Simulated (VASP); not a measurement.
These are modified Becke-Johnson potential (mBJ), VASP's PBE PAW potentials (set 64) (plane waves; VASP) values and carry that method's errors.

A VASP calculation is set up with these files.

File KPOINTS:
```
Automatic mesh
0
Gamma
5 5 4
0 0 0
```

**KPOINTS_OPT**
```
k-points along high-symmetry lines
15
Line-mode
Reciprocal
  0.000000   0.000000   0.000000 ! GAMMA
  0.500000   0.500000   0.000000 ! S

  0.000000   0.000000   0.000000 ! GAMMA
  0.000000   0.000000   0.500000 ! Z

  0.000000   0.000000   0.000000 ! GAMMA
  0.500000   0.000000   0.000000 ! X

  0.000000   0.000000   0.000000 ! GAMMA
  0.000000   0.500000   0.000000 ! Y

  0.000000   0.000000   0.000000 ! GAMMA
  0.500000   0.000000   0.500000 ! U

  0.000000   0.000000   0.000000 ! GAMMA
  0.000000   0.500000   0.500000 ! T

  0.500000   0.500000   0.000000 ! S
  0.500000   0.500000   0.500000 ! R

  0.000000   0.000000   0.500000 ! Z
  0.500000   0.500000   0.500000 ! R
```

**INCAR**
```
ENCUT = 400
LWAVE = .False.
ALGO = Normal
LREAL = .False.
NELM = 200   ! most electronic steps
METAGGA = MBJ
EDIFF = 1E-6
ISIF = 0
LMAXMIX = 4   ! l cut-off of mixed one-centre charges
LASPH = .True.   ! aspherical one-centre terms
ISMEAR = 0
LCHARG = .False.
SYSTEM = InP
LMIXTAU = .True.
LORBIT = 11   ! lm-projected
SIGMA = 0.05
PREC = Accurate
```

**POSCAR**
```
InP
1
    4.1270509346     0.0000000000     0.0000000000
    0.0000000000     4.1270509346     0.0000000000
    0.0000000000     0.0000000000     5.9150633209
In P
2 2
Direct
  0.0000000000   0.0000000000   0.0000000000
  0.5000000000   0.5000000000   0.5000000000
  0.5000000000   0.0000000000   0.2500000000
  0.0000000000   0.5000000000   0.7500000000
```

POTCAR, in this order: In_d P (PBE.64 set). Program: vasp_std. Read from the step before: WAVECAR.

The resulting files:

**OUTCAR**
```
 ion  position               nearest neighbor table
   1  0.000  0.000  0.000-   3 2.54   4 2.54   4 2.54   3 2.54
   2  0.500  0.500  0.500-   3 2.54   4 2.54   3 2.54   4 2.54
   3  0.500  0.000  0.250-   1 2.54   2 2.54   2 2.54   1 2.54
   4  0.000  0.500  0.750-   1 2.54   2 2.54   1 2.54   2 2.54
  LATTYP: Found a simple tetragonal cell.
 ALAT       =     4.1270509346
 C/A-ratio  =     1.4332421418
 Subroutine PRICEL returns following result:
  LATTYP: Found a body centered tetragonal cell.
 ALAT       =     4.1270509346
 C/A-ratio  =     1.4332421418
 Subroutine GETGRP returns: Found  8 space group operations
The static configuration has the point symmetry D_2d.
The dynamic configuration has the point symmetry D_2d.
 Subroutine INISYM returns: Found  8 space group operations
 Subroutine IBZKPT returns following result:
 Found     18 irreducible k-points:

 Following reciprocal coordinates:
            Coordinates               Weight
  0.000000  0.000000  0.000000      1.000000
  0.200000  0.000000  0.000000      4.000000
  0.400000  0.000000  0.000000      4.000000
  0.200000  0.200000  0.000000      4.000000
  0.400000  0.200000  0.000000      8.000000
  0.400000  0.400000  0.000000      4.000000
  0.000000  0.000000  0.250000      2.000000
  0.200000  0.000000  0.250000      8.000000
  0.400000  0.000000  0.250000      8.000000
  0.200000  0.200000  0.250000      8.000000
  0.400000  0.200000  0.250000     16.000000
  0.400000  0.400000  0.250000      8.000000
  0.000000  0.000000  0.500000      1.000000
  0.200000  0.000000  0.500000      4.000000
  0.400000  0.000000  0.500000      4.000000
  0.200000  0.200000  0.500000      4.000000
  0.400000  0.200000  0.500000      8.000000
  0.400000  0.400000  0.500000      4.000000
   k-points           NKPTS =     18   k-points in BZ     NKDIM =     18   number of bands    NBANDS=     22
   number of dos      NEDOS =    301   number of ions     NIONS =      4
   total plane-waves  NPLWV =  31360
   dimension x,y,z NGX =    28 NGY =   28 NGZ =   40
   dimension x,y,z NGXF=    56 NGYF=   56 NGZF=   80
   ions per type =               2   2
   PREC   = accura    normal or accurate (medium, high low for compatibility)
   ISTART =      1    job   : 0-new  1-cont  2-samecut
   ICHARG =      0    charge: 1-file 2-atom 10-const
   ISPIN  =      1    spin polarized calculation?
   LNONCOLLINEAR =      F non collinear calculations
   LSORBIT =      F    spin-orbit coupling
   INIWAV =      1    electr: 0-lowe 1-rand  2-diag
   ENCUT  =  400.0 eV  29.40 Ry    5.42 a.u.   6.73  6.73  9.65*2*pi/ulx,y,z
   NELM   =    200;   NELMIN=  2; NELMDL=  0     # of ELM steps
   EDIFF  = 0.1E-05   stopping-criterion for ELM
   LREAL  =      F    real-space projection
   NLSPLINE    = F    spline interpolate recip. space projectors
   LMAXMIX     =    4 max onsite mixed and CHGCAR
   VOSKOWN=      0    Vosko Wilk Nusair interpolation
   EDIFFG = 0.1E-04   stopping-criterion for IOM
   NSW    =      0    number of steps for IOM
   NBLOCK =      1;   KBLOCK =      1    inner block; outer block
   IBRION =     -1    ionic relax: 0-MD 1-quasi-New 2-CG
   NFREE  =      0    steps in history (QN), initial steepest desc. (CG)
   ISIF   =      0    stress and relaxation
   ISYM   =      2    0-nonsym 1-usesym 2-fastsym
   TEIN   =    0.0    initial temperature
   TEBEG  =    0.0;   TEEND  =   0.0 temperature during run
   SMASS  =  -3.00    Nose mass-parameter (am)
   PSTRESS=    0.0 pullay stress
   NELECT =      36.0000    total number of electrons
   EFERMI =   0.00;   METHOD = LEGACY
   ISMEAR =     0;   SIGMA  =   0.05  broadening in eV -4-tet -1-fermi 0-gaus
   IALGO  =     38    algorithm
   LDIAG  =      T    sub-space diagonalisation (order eigenvalues)
...
```

OSZICAR:
```
       N       E                     dE             d eps       ncg     rms          rms(c)
DAV:   1     0.615704969300E+03    0.61570E+03   -0.17925E+00  1044   0.178E+01    0.204E+00
DAV:   2     0.615313788688E+03   -0.39118E+00   -0.28993E+00   792   0.144E+01    0.486E+00
DAV:   3     0.615369961203E+03    0.56173E-01   -0.10722E-01   928   0.234E+00    0.487E+00
DAV:   4     0.615331421933E+03   -0.38539E-01   -0.75790E-03  1210   0.411E-01    0.510E+00
DAV:   5     0.615388276541E+03    0.56855E-01   -0.74294E-04  1058   0.168E-01    0.486E+00
DAV:   6     0.616817063833E+03    0.14288E+01   -0.88003E-01   900   0.543E+00    0.501E+00
DAV:   7     0.616834576508E+03    0.17513E-01   -0.13097E-01   828   0.229E+00    0.510E+00
DAV:   8     0.616814084867E+03   -0.20492E-01   -0.46711E-03   958   0.400E-01    0.475E+00
DAV:   9     0.616848390595E+03    0.34306E-01   -0.31405E-03   852   0.351E-01    0.405E+00
DAV:  10     0.617232717729E+03    0.38433E+00   -0.15431E-02  1016   0.141E+00    0.238E+00
DAV:  11     0.617251223153E+03    0.18505E-01   -0.63391E-03   810   0.736E-01    0.269E+00
DAV:  12     0.617245825441E+03   -0.53977E-02   -0.74835E-03   948   0.612E-01    0.175E+00
DAV:  13     0.617247868465E+03    0.20430E-02   -0.25314E-03   976   0.259E-01    0.159E+00
DAV:  14     0.617124758492E+03   -0.12311E+00   -0.51108E-03   840   0.418E-01    0.712E-01
DAV:  15     0.617096246601E+03   -0.28512E-01   -0.64884E-04   974   0.139E-01    0.513E-01
DAV:  16     0.617069629033E+03   -0.26618E-01   -0.15936E-03   868   0.462E-01    0.400E-01
DAV:  17     0.617091301783E+03    0.21673E-01   -0.82114E-04   844   0.237E-01    0.299E-01
DAV:  18     0.617112271221E+03    0.20969E-01   -0.70829E-05   836   0.569E-02    0.208E-01
DAV:  19     0.617114520436E+03    0.22492E-02   -0.83363E-05   904   0.998E-02    0.119E-01
DAV:  20     0.617132018588E+03    0.17498E-01   -0.47104E-05   942   0.585E-02    0.563E-02
DAV:  21     0.617132062642E+03    0.44054E-04   -0.58994E-06   702   0.242E-02    0.534E-02
DAV:  22     0.617131400113E+03   -0.66253E-03   -0.74097E-06   696   0.156E-02    0.295E-02
DAV:  23     0.617129990014E+03   -0.14101E-02   -0.58200E-06   750   0.125E-02    0.120E-02
DAV:  24     0.617130856158E+03    0.86614E-03   -0.66992E-07   516   0.634E-03    0.624E-03
DAV:  25     0.617131037713E+03    0.18155E-03   -0.26596E-07   426   0.449E-03    0.247E-03
DAV:  26     0.617131328648E+03    0.29094E-03   -0.10444E-07   450   0.309E-03    0.151E-03
DAV:  27     0.617131326536E+03   -0.21115E-05   -0.59590E-08   444   0.190E-03    0.948E-04
DAV:  28     0.617131309654E+03   -0.16883E-04   -0.19222E-08   420   0.144E-03    0.109E-03
DAV:  29     0.617131224629E+03   -0.85025E-04   -0.78111E-09   432   0.101E-03    0.629E-04
DAV:  30     0.617131195659E+03   -0.28970E-04   -0.66429E-09   426   0.713E-04    0.321E-04
DAV:  31     0.617131185389E+03   -0.10271E-04   -0.24939E-09   432   0.577E-04    0.270E-04
DAV:  32     0.617131177029E+03   -0.83596E-05   -0.13073E-09   420   0.289E-04    0.258E-04
DAV:  33     0.617131180731E+03    0.37022E-05   -0.79402E-10   432   0.243E-04    0.298E-04
DAV:  34     0.617131173540E+03   -0.71909E-05   -0.72290E-10   432   0.189E-04    0.261E-04
DAV:  35     0.617131159570E+03   -0.13970E-04   -0.43872E-10   432   0.166E-04    0.147E-04
DAV:  36     0.617131158002E+03   -0.15681E-05   -0.31697E-10   414   0.123E-04    0.106E-04
DAV:  37     0.617131157766E+03   -0.23624E-06   -0.22069E-10   414   0.106E-04
   1 F= 0.61713116E+03 E0= 0.61713116E+03  d E =-.140545E-13
       N       E                     dE             ncg
       N       E                     dE             ncg
       N       E                     dE             ncg
       N       E                     dE             ncg
       N       E                     dE             ncg
       N       E                     dE             ncg
       N       E                     dE             ncg
```

### OUTCAR
```
------------------------ aborting loop because EDIFF is reached ----------------------------------------
  volume of cell :      100.75
      direct lattice vectors                 reciprocal lattice vectors
     4.127050935  0.000000000  0.000000000     0.242303770  0.000000000  0.000000000
     0.000000000  4.127050935  0.000000000     0.000000000  0.242303770  0.000000000
     0.000000000  0.000000000  5.915063321     0.000000000  0.000000000  0.169059898
  FREE ENERGIE OF THE ION-ELECTRON SYSTEM (eV)
  ---------------------------------------------------
  free  energy   TOTEN  =       617.1311577660 eV

  energy  without entropy=      617.1311577660  energy(sigma->0) =      617.13115777

     CMBJ =    1.0000

     CMBJA=   -0.0120

     CMBJB=    1.0230

     CMBJE=    0.5000

    CMBJ =    1.2228

 total charge

# of ion       s       p       d       tot
------------------------------------------
    1        0.753   0.779   9.922  11.454
    2        0.753   0.779   9.922  11.454
    3        0.998   1.553   0.000   2.551
    4        0.998   1.553   0.000   2.551
--------------------------------------------------
tot          3.502   4.664  19.844  28.011
```
(Selected blocks of OUTCAR.)

**OUTCAR**
```
 val. band max:        5.1053474571   @ k =   0.0000   0.0000   0.0000

 cond. band min:       6.7489201785   @ k =   0.0000   0.0000   0.0000


 Fermi energy:         5.3524086180

 k-point     1 :       0.0000    0.0000    0.0000
  band No.  band energies     occupation
      1      -9.5593      2.00000
      2      -9.3970      2.00000
      3      -9.3910      2.00000
      4      -9.3910      2.00000
      5      -9.2964      2.00000
      6      -9.2964      2.00000
      7      -9.2476      2.00000
      8      -9.2095      2.00000
      9      -9.2072      2.00000
     10      -9.1797      2.00000
     11      -6.2087      2.00000
     12      -3.9714      2.00000
     13      -0.3333      2.00000
     14       2.9713      2.00000
     15       2.9713      2.00000
     16       5.0413      2.00000
     17       5.1053      2.00000
     18       5.1053      2.00000
     19       6.7489      0.00000
     20       7.6336      0.00000
     21       8.1501      0.00000
     22       9.8182      0.00000

 k-point     2 :       0.2000    0.0000    0.0000
  band No.  band energies     occupation
      1      -9.5421      2.00000
      2      -9.4195      2.00000
      3      -9.3814      2.00000
      4      -9.3811      2.00000
      5      -9.3141      2.00000
      6      -9.3049      2.00000
      7      -9.2349      2.00000
      8      -9.2126      2.00000
      9      -9.2042      2.00000
     10      -9.1886      2.00000
     11      -5.9151      2.00000
     12      -3.9509      2.00000
     13      -0.2255      2.00000
     14       2.2248      2.00000
     15       3.2077      2.00000
     16       3.3822      2.00000
     17       4.4094      2.00000
     18       4.9766      2.00000
     19       7.8941      0.00000
     20       8.0946      0.00000
     21       9.5618      0.00000
     22       9.7439      0.00000

 k-point     3 :       0.4000    0.0000    0.0000
  band No.  band energies     occupation
      1      -9.5106      2.00000
...
```

mBJ is a potential without an energy functional, so only the levels count. Unless said otherwise, spin-orbit coupling is left out, though it shifts the bands of the heavy elements here.

The compound is InP in the zinc blende structure. This cell is a film held at an in-plane strain of -1 % and -1 %.
